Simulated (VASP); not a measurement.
Input:

```yaml
crystal:
  lattice:
    - [0.00000, 2.14051, 2.14051]
    - [2.14051, 0.00000, 2.14051]
    - [2.14051, 2.14051, 0.00000]
  atoms:
    - { symbol: Nb, position: [0.00000, 0.00000, 0.00000] }
    - { symbol: N, position: [0.50000, 0.50000, 0.50000] }
```

These are AM05 GGA, VASP's PBE PAW potentials (set 64) (plane waves; VASP) values and carry that method's errors. Run with 520 eV cut-off, 14×14×14 Γ-centred mesh, first-order Methfessel-Paxton smearing of 0.10 eV, potentials Nb_sv N.

Question: Give the stress tensor in GPa (positive for a compressed cell).

Answer: 
```
23.86   0.00   0.00
 0.00  23.86   0.00
 0.00   0.00  23.86
```
The pressure is its mean diagonal, 23.86 GPa.

The compound is NbN in the rock salt structure, the cubic δ form, which competes with hexagonal ones. This cell is one point of a volume scan, at 0.94 of the reference volume. VASP warned that the highest band is occupied, so more bands are needed.
